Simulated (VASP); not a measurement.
Data:

```
CELL_PARAMETERS angstrom
      0.00000     3.27351     3.27351
      3.27351     0.00000     3.27351
      3.27351     3.27351     0.00000
ATOMIC_POSITIONS crystal
  Sn 0.00000 0.00000 0.00000
  Sn 0.25000 0.25000 0.25000
```

Method: PBE GGA with D3 dispersion (zero damping), VASP's PBE PAW potentials (set 64) (plane waves; VASP). Settings: 520 eV cut-off, 10×10×10 Γ-centred mesh, first-order Methfessel-Paxton smearing of 0.10 eV, potentials Sn_d.

Question: Give the stress tensor in GPa (positive for a compressed cell).

Answer: 
```
1.20  0.00  0.00
0.00  1.20  0.00
0.00  0.00  1.20
```
The pressure is its mean diagonal, 1.20 GPa.

The crystal is elemental Sn in the diamond structure, grey tin, stable below 13 °C. This cell is one point of a volume scan, at 0.97 of the reference volume.
